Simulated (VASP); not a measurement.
# Al7BN8 (P1) in VASP: single point with PBEsol

Aim: the single point of Al7BN8 with PBEsol.

Program: VASP 6.6.1. These are calculated values, not measurements. Logs are shortened: lines on timing, memory, paths and dates and some standing lists are left out, and cuts for length are marked.

## 1. The cell of the first run

The typed cell holds 96 atoms: a = 9.135 Å, b = 10.548 Å, c = 9.780 Å, α = 90.00°, β = 90.00°, γ = 90.00°.

## 2. Single point, PBEsol

File INCAR:

```
ALGO = Normal
EDIFF = 1E-6
ENCUT = 600
GGA = PS
GGA_COMPAT = False
ISIF = 2
ISMEAR = -1
ISYM = 0
LASPH = True
LCHARG = True
LELF = True
LREAL = Auto
LVHAR = True
LWAVE = False
NBANDS = 246
NELM = 120
PREC = Accurate
SIGMA = 0.05
```

File KPOINTS:

```
Automatic mesh
0
Gamma
  1 1 1
  0.25 0.25 0.25
```

File POSCAR:

```
Al7BN8
1.0
    9.1352330000      0.0000000000      0.0000000000
    0.0000000000     10.5484580000      0.0000000000
    0.0000000000      0.0000000000      9.7798000000
Al B N
42 6 48
Direct
    0.1648070000      0.0792380000      0.2504990000
    0.1654260000      0.0807810000      0.7475510000
    0.0028390000      0.3341680000      0.2483820000
    0.0003740000      0.3357510000      0.7474790000
    0.5001050000      0.0813510000      0.2485350000
    0.3333350000      0.3337820000      0.2502920000
    0.3400000000      0.3297510000      0.7458230000
    0.1655630000      0.5812800000      0.2490800000
    0.1679050000      0.5847790000      0.7516250000
    0.9965520000      0.8335090000      0.2478520000
    0.9985230000      0.8329860000      0.7476640000
    0.8301730000      0.0824570000      0.2492010000
    0.8348960000      0.0867920000      0.7424400000
    0.6669680000      0.3346410000      0.2507630000
    0.6669930000      0.3390650000      0.7439810000
    0.5008170000      0.5823230000      0.2469280000
    0.4965650000      0.5844620000      0.7463440000
    0.3352470000      0.8332740000      0.2489590000
    0.3334180000      0.8332270000      0.7477070000
    0.8337660000      0.5796270000      0.2483130000
    0.6649470000      0.8325200000      0.2481500000
    0.6648240000      0.8308520000      0.7514880000
    0.9998790000      0.1694230000      0.4950040000
    0.0001630000      0.1652120000      0.9988830000
    0.3331300000      0.1669210000      0.9998780000
    0.1651490000      0.4158780000      0.4966370000
    0.1673560000      0.4172060000      0.9970680000
    0.0000810000      0.6651080000      0.4985850000
    0.0018620000      0.6692770000      0.9940120000
    0.6675430000      0.1675360000      0.4997390000
    0.4980480000      0.4162250000      0.4954660000
    0.4975550000      0.4117960000      0.9953660000
    0.3370380000      0.6676080000      0.9982910000
    0.1618800000      0.9185830000      0.5001410000
    0.1637550000      0.9190980000      0.9988150000
    0.8364140000      0.4152210000      0.5000280000
    0.8320200000      0.4174190000      0.9968100000
    0.6699580000      0.6661820000      0.4980450000
    0.6684090000      0.6661180000      0.9991780000
    0.4982530000      0.9141130000      0.9996510000
    0.8307230000      0.9156730000      0.4950930000
    0.8334260000      0.9148020000      0.9979560000
    0.4984510000      0.0802390000      0.7456980000
    0.8328950000      0.5851900000      0.7466620000
    0.3348510000      0.1690400000      0.4971430000
    0.6647200000      0.1673590000      0.9945410000
    0.3302650000      0.6640360000      0.5010730000
    0.4988980000      0.9180830000      0.4994240000
    0.0026970000      0.1679690000      0.1902920000
    0.9999210000      0.1681360000      0.6878480000
    0.3316620000      0.1662690000      0.1902090000
    0.3348070000      0.1682290000      0.6899550000
    0.1631970000      0.4196350000      0.1885560000
    0.1652880000      0.4168150000      0.6868900000
    0.9992670000      0.6666320000      0.1862170000
    0.0057550000      0.6687490000      0.6857720000
    0.6646020000      0.1649040000      0.1937530000
    0.6677470000      0.1678370000      0.6888130000
    0.4978780000      0.4203030000      0.1884610000
    0.4980260000      0.4151940000      0.6879780000
    0.3342830000      0.6667430000      0.1863480000
    0.3324220000      0.6647890000      0.6926180000
    0.1670150000      0.9162420000      0.1913130000
    0.1676820000      0.9138820000      0.6900790000
    0.8301370000      0.4167470000      0.1892240000
    0.8329680000      0.4163420000      0.6918090000
    0.6657070000      0.6656990000      0.1926890000
    0.6629320000      0.6655960000      0.6882030000
    0.5007490000      0.9194890000      0.1882870000
    0.5010410000      0.9160300000      0.6895790000
    0.8354190000      0.9200790000      0.1915760000
    0.8323980000      0.9181390000      0.6885990000
    0.1680660000      0.0848580000      0.4365220000
    0.1624420000      0.0807980000      0.9388930000
    0.9999350000      0.3332830000      0.4362380000
    0.0000390000      0.3333680000      0.9386420000
    0.5015000000      0.0829800000      0.4405820000
    0.4981670000      0.0804760000      0.9392730000
    0.3347920000      0.3313630000      0.4388910000
    0.3312560000      0.3348490000      0.9391210000
    0.1642930000      0.5807810000      0.4425290000
    0.1698540000      0.5839950000      0.9453510000
    0.0047870000      0.8332020000      0.4413990000
    0.0011980000      0.8295840000      0.9403170000
    0.8322780000      0.0834190000      0.4432930000
    0.8394660000      0.0821390000      0.9372130000
    0.6664220000      0.3354500000      0.4351100000
    0.6683010000      0.3338840000      0.9384630000
    0.5003440000      0.5851180000      0.4420140000
    0.5013730000      0.5856990000      0.9385770000
    0.3364590000      0.8350020000      0.4401540000
    0.3297580000      0.8351050000      0.9391490000
    0.8359300000      0.5779200000      0.4420460000
    0.8341060000      0.5837850000      0.9431580000
    0.6718330000      0.8314120000      0.4395550000
    0.6649700000      0.8365580000      0.9376200000
```

Potentials or basis: VASP PAW PBE potentials, release 64 (Al, B, N).

Command:

```bash
$ cat potpaw_PBE.64/Al/POTCAR potpaw_PBE.64/B/POTCAR potpaw_PBE.64/N/POTCAR > POTCAR
$ mpirun -np 1 vasp_std > vasp.out
```

OUTCAR:

```text
EDIFF = 1E-6
   ENCUT = 600
   GGA = PS
   ISIF = 2
   ISMEAR = -1
   ISYM = 0
   LASPH = True
   LREAL = Auto
   NELM = 120
   PREC = Accurate

 ion  position               nearest neighbor table
   1  0.165  0.079  0.250-  63 1.81  73 1.82  49 1.85  51 1.87  34 2.97  23 2.98  35 2.99  10 3.01
                            24 3.02  18 3.03  25 3.04  12 3.06   5 3.06   3 3.07   6 3.10
   2  0.165  0.081  0.748-  64 1.85  50 1.86  74 1.87  52 1.89  34 2.96  35 2.99  24 3.02  13 3.02
                            11 3.03  19 3.03  23 3.04  25 3.04   7 3.07   4 3.08
   3  0.003  0.334  0.248-  53 1.82  75 1.84  49 1.84  65 1.89  26 2.97  23 2.97   8 3.00  27 3.01
                            20 3.01  36 3.02   6 3.02  24 3.02  37 3.04  14 3.07   1 3.07  12 3.09
   4  0.000  0.336  0.747-  54 1.83  66 1.83  50 1.86  76 1.87  36 2.97  26 3.00  27 3.00  37 3.01
                            23 3.03  13 3.03   9 3.04  15 3.05  24 3.05   2 3.08   7 3.10
   5  0.500  0.081  0.249-  69 1.81  57 1.82  51 1.87  77 1.88  40 3.01  25 3.01  12 3.02  18 3.02
                            21 3.03  30 3.03   1 3.06   6 3.07  14 3.08
   6  0.333  0.334  0.250-  79 1.84  59 1.86  51 1.86  53 1.90  31 2.96  26 2.99  25 3.02   3 3.02
                            32 3.02   8 3.03  27 3.03  16 3.04  14 3.05   5 3.07   1 3.10
   7  0.340  0.330  0.746-  52 1.79  60 1.79  80 1.89  54 1.93  32 2.96  31 2.99  15 2.99  25 3.02
                            17 3.04  26 3.05  27 3.06   2 3.07   4 3.10   9 3.12
   8  0.166  0.581  0.249-  53 1.81  55 1.87  61 1.89  81 1.89  26 2.98   3 3.00  28 3.00  27 3.01
                             6 3.03  20 3.03  33 3.05  29 3.05  16 3.06  10 3.08  18 3.08
   9  0.168  0.585  0.752-  62 1.82  56 1.84  54 1.88  82 1.89  29 2.95  27 2.98  33 3.00  17 3.00
[... 119 lines left out ...]
  95  0.672  0.831  0.440-  41 1.79  38 1.83  21 1.87  48 1.92
  96  0.665  0.837  0.938-  22 1.82  40 1.83  42 1.84  39 1.90

IMPORTANT INFORMATION: All symmetrisations will be switched off!
NOSYMM: (Re-)initialisation of all symmetry stuff for point group C_1.

----------------------------------------------------------------------------------------

                                     Primitive cell

  volume of cell :     942.4072

  direct lattice vectors                    reciprocal lattice vectors
     9.135233000  0.000000000  0.000000000     0.109466283  0.000000000  0.000000000
     0.000000000 10.548458000  0.000000000     0.000000000  0.094800586  0.000000000
     0.000000000  0.000000000  9.779800000     0.000000000  0.000000000  0.102251580

  length of vectors
     9.135233000 10.548458000  9.779800000     0.109466283  0.094800586  0.102251580

  position of ions in fractional coordinates (direct lattice)
     0.164807000  0.079238000  0.250499000
     0.165426000  0.080781000  0.747551000
     0.002839000  0.334168000  0.248382000
     0.000374000  0.335751000  0.747479000
     0.500105000  0.081351000  0.248535000
     0.333335000  0.333782000  0.250292000
[... 88 lines left out ...]
     0.671833000  0.831412000  0.439555000
     0.664970000  0.836558000  0.937620000

  ion indices of the primitive-cell ions
   primitive index   ion index
                 1           1
                 2           2
                 3           3
                 4           4
                 5           5
                 6           6
[... 88 lines left out ...]
                95          95
                96          96

----------------------------------------------------------------------------------------

 KPOINTS: Automatic mesh

Automatic generation of k-mesh.
 Grid dimensions read from file:
 generate k-points for:    1    1    1

 Generating k-lattice:

  Cartesian coordinates                     Fractional coordinates (reciprocal lattice)
[... 28 lines left out ...]
   NGXF,Y,Z  is equivalent  to a cutoff of  29.12, 26.48, 27.20 a.u.
 SYSTEM =  unknown system
   PREC   = accura    normal or accurate (medium, high low for compatibility)
   ISTART =      0    job   : 0-new  1-cont  2-samecut
   ICHARG =      2    charge: 1-file 2-atom 10-const
   ISPIN  =      1    spin polarized calculation?
   LNONCOLLINEAR =      F non collinear calculations
   LSORBIT =      F    spin-orbit coupling
   LASPH  =      T    aspherical Exc in radial PAW
   ENCUT  =  600.0 eV  44.10 Ry    6.64 a.u.  18.25 21.07 19.53*2*pi/ulx,y,z
   NELM   =    120;   NELMIN=  2; NELMDL= -5     # of ELM steps
   EDIFF  = 0.1E-05   stopping-criterion for ELM
   LREAL  =      T    real-space projection
   EDIFFG = 0.1E-04   stopping-criterion for IOM
   NSW    =      0    number of steps for IOM
   IBRION =     -1    ionic relax: 0-MD 1-quasi-New 2-CG
   NFREE  =      0    steps in history (QN), initial steepest desc. (CG)
   ISIF   =      2    stress and relaxation
   ISYM   =      0    0-nonsym 1-usesym 2-fastsym
   POTIM  = 0.5000    time-step for ionic-motion
   TEBEG  =    0.0;   TEEND  =   0.0 temperature during run
   PSTRESS=    0.0 pullay stress
   NELECT =     384.0000    total number of electrons
   NUPDOWN=      -1.0000    fix difference up-down
   EMIN   =  10.00;   EMAX   =-10.00  energy-range for DOS
   EFERMI =   0.00;   METHOD = LEGACY
   ISMEAR =    -1;   SIGMA  =   0.05  broadening in eV -4-tet -1-fermi 0-gaus
   EFERMI_NEDOS =   21; number of points for ismear=-14 and -15
   IALGO  =     38    algorithm
   IMIX   =      4    mixing-type and parameters
     AMIX     =   0.40;   BMIX     =  1.00
     AMIX_MAG =   1.60;   BMIX_MAG =  1.00
  volume/ion in A,a.u.               =       9.82        66.25
  Fermi-wavevector in a.u.,A,eV,Ry     =   1.213684  2.293531 20.041782  1.473029
  Thomas-Fermi vector in A             =   2.349128
   LORBIT       =      0    0 simple, 1 ext, 2 COOP (PROOUT), +10 PAW based schemes
   GGA     = PS    functional components
   LHFCALC =     F    Hartree Fock is set to
   AEXX    =    0.0000 exact exchange contribution
   IVDW    =     0    specifies the selected vdW correction
   LEPSILON=     F    determine dielectric tensor
   LRPA    =     F    only Hartree local field effects (RPA)
 non-spin polarized calculation
  energy-cutoff  :      600.00
  volume of cell :      942.41
 maximum number of plane-waves:     31454
 NGX is ok and might be reduce to    80
   NGX = 37   NGY = 43   NGZ = 39

 number of electron     384.0000002 magnetization

 Free energy of the ion-electron system (eV)
  ---------------------------------------------------
  ext. energy  EPLUGINS =         0.00000000
  ---------------------------------------------------
  free energy    TOTEN  =      -745.79146023 eV

  energy without entropy =     -745.79146023  energy(sigma->0) =     -745.79146023

 E-fermi :   7.2311     XC(G=0): -11.2949

 val. band max:        5.9957446106   @ k =  -0.2500   0.2500  -0.2500
 cond. band min:      10.8117243803   @ k =  -0.2500   0.2500  -0.2500
 fundamental gap:      4.8159797697
 Fermi energy:         7.2311465660

 k-point     1 :       0.2500    0.2500    0.2500
  band No.  band energies     occupation
      1      -9.2596      2.00000
      2      -8.8693      2.00000
      3      -8.7624      2.00000
      4      -8.7024      2.00000
      5      -8.3977      2.00000
      6      -8.3609      2.00000
[... 817 lines left out ...]
    203      11.7591      0.00000
    204      11.8294      0.00000
 [bands above 204 left out]

------------------------ aborting loop because EDIFF is reached ----------------------------------------

  FORCE on cell =-STRESS in cart. coord.  units (eV):
  Direction    XX          YY          ZZ          XY          YZ          ZX
  --------------------------------------------------------------------------------------
  -------------------------------------------------------------------------------------
  Total       28.0610060     30.9787302     22.1159175      2.7322399      2.3343185      0.3157173
  in kB       47.7062455     52.6666402     37.5990579      4.6450548      3.9685523      0.5367479
  external PRESSURE =      45.9906479 kB  Pullay stress =       0.0000000 kB

 VOLUME and BASIS-vectors are now :
 -----------------------------------------------------------------------------
  energy-cutoff  :      600.00
  volume of cell :      942.41
      direct lattice vectors                 reciprocal lattice vectors
     9.135233000  0.000000000  0.000000000     0.109466283  0.000000000  0.000000000
     0.000000000 10.548458000  0.000000000     0.000000000  0.094800586  0.000000000
     0.000000000  0.000000000  9.779800000     0.000000000  0.000000000  0.102251580

 POSITION                                       TOTAL-FORCE (eV/Angst)
 -----------------------------------------------------------------------------------
      1.50555      0.83584      2.44983         0.621256      1.057937     -0.646972
      1.51121      0.85211      7.31090         0.271250      0.281730     -0.130112
      0.02593      3.52496      2.42913        -0.927407     -0.196013     -0.672086
      0.00342      3.54166      7.31020         0.444962     -0.344410      0.643869
      4.56858      0.85813      2.43062        -0.806508      0.578201      0.155643
      3.04509      3.52089      2.44781        -0.284137     -0.366748     -0.823244
[... 88 lines left out ...]
      6.13735      8.77011      4.29876        -3.413064      1.350563      0.269355
      6.07466      8.82440      9.16974         0.217104     -1.036712      0.836303
 -----------------------------------------------------------------------------------
    total drift:                                0.006890     -0.012517     -0.004420

  FREE ENERGIE OF THE ION-ELECTRON SYSTEM (eV)
  ---------------------------------------------------
  free  energy   TOTEN  =      -745.7914602287 eV

  energy  without entropy=     -745.7914602286  energy(sigma->0) =     -745.79146023
```

It took 68 min on 1 thread of Intel Xeon 8259CL, shared host; peak memory 1.5 GiB.

Results:

```yaml
Free_energy: -745.7915 eV
Pressure: 4.6 GPa
Largest_force: 4.633 eV/Å
Band_gap_on_the_k_mesh: 4.82 eV
```

Forces on the atoms (eV/Å):
```
Al   0.621  1.058 -0.647
Al   0.271  0.282 -0.130
Al  -0.927 -0.196 -0.672
Al   0.445 -0.344  0.644
Al  -0.807  0.578  0.156
Al  -0.284 -0.367 -0.823
Al  -1.472  1.053  0.465
Al   0.476  1.344 -0.281
Al  -0.431 -1.100  0.062
Al   0.935 -0.432  0.234
Al  -0.284  0.406  0.142
Al   0.837  0.950 -0.059
Al  -0.679 -0.853  1.077
Al  -0.509 -0.315 -1.396
Al  -0.773 -1.466  1.063
Al  -0.847  0.775  0.591
Al   0.728 -1.041  0.329
Al   0.013 -0.336  0.012
Al  -0.108  0.207 -0.147
Al   0.163  0.730  0.181
Al   0.133  0.440  0.132
Al   1.021  0.843 -0.852
Al   0.397 -0.527  0.469
Al  -0.188  0.965  0.345
Al  -0.360 -0.008 -0.146
Al   0.521 -0.553  0.798
Al  -0.569 -0.035  0.233
Al  -0.128  0.416 -0.087
Al   0.115 -1.280  0.879
Al  -0.649  0.024  0.194
Al   0.368  0.237  0.656
Al   0.525  1.089  0.587
Al  -0.438  0.164  0.205
Al   1.863  0.068  0.229
Al   0.261 -0.844  0.383
Al  -0.580 -0.049 -0.050
Al   0.659 -0.640  0.350
Al  -0.370 -0.176  0.204
Al  -0.395  0.451 -0.066
Al   0.111  0.419 -0.222
Al   0.941  0.416  1.140
Al  -0.088  0.643  0.051
B    0.320  0.273  0.207
B   -0.188 -0.244  0.374
B    0.066 -0.429  0.277
B    0.203 -0.079  0.094
B    0.645  0.189  0.159
B   -0.424  0.010  0.540
N   -0.701 -0.451  0.147
N    0.518  0.327 -0.502
N    0.170  0.000 -0.162
N    2.465 -3.111 -2.389
N    0.917 -0.795  0.153
N    0.802 -0.021  0.373
N   -0.223 -0.046  0.561
N   -3.307 -1.798  1.728
N    0.109  0.761 -3.139
N   -2.897 -0.903  0.826
N    0.247 -1.183 -0.092
N    0.562  0.877 -0.348
N   -0.133  0.017  0.781
N   -0.120  0.790 -3.533
N   -0.225 -0.469 -0.328
N   -0.432  0.413 -0.120
N    0.707 -0.393 -0.299
N    0.402  3.755  0.173
N    0.609  0.182 -0.568
N    3.397 -1.374  1.060
N   -0.042 -0.971  0.002
N   -0.274  3.500 -2.312
N   -0.800 -1.000 -0.525
N   -0.031 -0.516 -0.039
N    2.448  1.464  2.037
N    0.942  0.776 -0.325
N    0.032  0.265  0.363
N    0.026  0.057  0.091
N   -2.997 -1.762  1.724
N    2.859  2.129 -2.328
N   -0.527 -3.284  1.177
N    0.142 -0.873 -0.517
N    3.413  2.043  0.113
N   -0.203  0.092 -1.242
N   -1.356 -0.340 -0.715
N   -0.403  1.418 -0.581
N    0.288  0.102 -0.844
N   -3.443  1.191  0.613
N    0.182 -0.318  1.380
N   -0.652 -3.488  0.570
N   -3.069  1.084  0.497
N    0.163 -0.865 -0.267
N    2.217 -1.302  2.239
N    0.425 -0.190 -0.183
N   -0.215  1.016 -0.689
N    0.062  0.163 -3.548
N   -3.413  1.351  0.269
N    0.217 -1.037  0.836
```

Stress tensor (GPa, compression positive):
```
4.77 0.46 0.05
0.46 5.27 0.40
0.05 0.40 3.76
```

Caveat: the k points lie up to 0.69 Å⁻¹ apart; the PAW data sets were made with another functional, which shifts forces and pressure a little; a shifted mesh leaves out Γ, where band edges can lie. A k mesh can miss the band edges.
